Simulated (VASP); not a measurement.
All values below come from PBE GGA, VASP's PBE PAW potentials (set 64) (plane waves; VASP).

A VASP calculation is set up with these files.

### KPOINTS
```
Automatic mesh
0
Gamma
  5 5 1
0 0 0
```

File POSCAR:
```
Al16S
1
    5.7074358814     0.0000000000     0.0000000000
    0.0000000000     5.7074358814     0.0000000000
    0.0000000000     0.0000000000    20.0044478447
Al S
16 1
Direct
  0.2443850386   0.2443850386   0.3437477235
  0.7556149614   0.2443850386   0.3437477235
  0.2443850386   0.7556149614   0.3437477235
  0.7556149614   0.7556149614   0.3437477235
  0.0000000000   0.0000000000   0.4504452199
  0.5000000000   0.0000000000   0.4485258931
  0.0000000000   0.5000000000   0.4485258931
  0.5000000000   0.5000000000   0.4429621067
  0.2572758181   0.2572758181   0.5530836613
  0.7427241819   0.2572758181   0.5530836613
  0.2572758181   0.7427241819   0.5530836613
  0.7427241819   0.7427241819   0.5530836613
  0.0000000000   0.0000000000   0.6360791247
  0.5000000000   0.0000000000   0.6733061466
  0.0000000000   0.5000000000   0.6733061466
  0.5000000000   0.5000000000   0.6599989707
  0.0000000000   0.0000000000   0.7434099594
```

INCAR:
```
# general
SYSTEM = Al16S
PREC   = Normal
ENCUT  = 400
LREAL  = .False.
LASPH  = .True.

# electronic loop
EDIFF  = 1E-6
NELM   = 100
NELMIN = 4
ALGO   = Normal

# smearing
ISMEAR = 1
SIGMA  = 0.1

# functional
GGA    = PE

# output
LWAVE  = .False.
LCHARG = .False.
LORBIT = 11
LVHAR  = .True.

# other
LDIPOL = .True.
IDIPOL = 3
DIPOL  = 0.5 0.5 0.5
```

POTCAR, in this order: Al S (PBE.64 set). Program: vasp_std. Read from the step before: WAVECAR.

### Question
Estimate the energy per atom (σ→0), band gap (on the k-mesh).

### Answer

```yaml
energy per atom (σ→0): -3.581 eV/atom
band gap (on the k-mesh): none (metal, semimetal or under 0.01 eV)
```

### OSZICAR
```
       N       E                     dE             d eps       ncg     rms          rms(c)
DAV:   1    -0.608758715506E+02   -0.60876E+02   -0.26043E-05   460   0.184E-02    0.122E-02
DAV:   2    -0.608758746310E+02   -0.30804E-05   -0.24617E-05   544   0.251E-02    0.610E-03
DAV:   3    -0.608758715515E+02    0.30794E-05   -0.33022E-05   372   0.279E-02    0.414E-03
DAV:   4    -0.608758694098E+02    0.21418E-05   -0.79071E-06   476   0.135E-02    0.236E-03
DAV:   5    -0.608758695550E+02   -0.14525E-06   -0.15094E-06   276   0.465E-03
   1 F= -.60875870E+02 E0= -.60877826E+02  d E =0.587060E-02
```

The cell is a thin slab with vacuum, built from Al (fcc): (100) face, S adsorbed on top of an Al atom. Symmetry holds S at this site, which needn't be the most stable one.
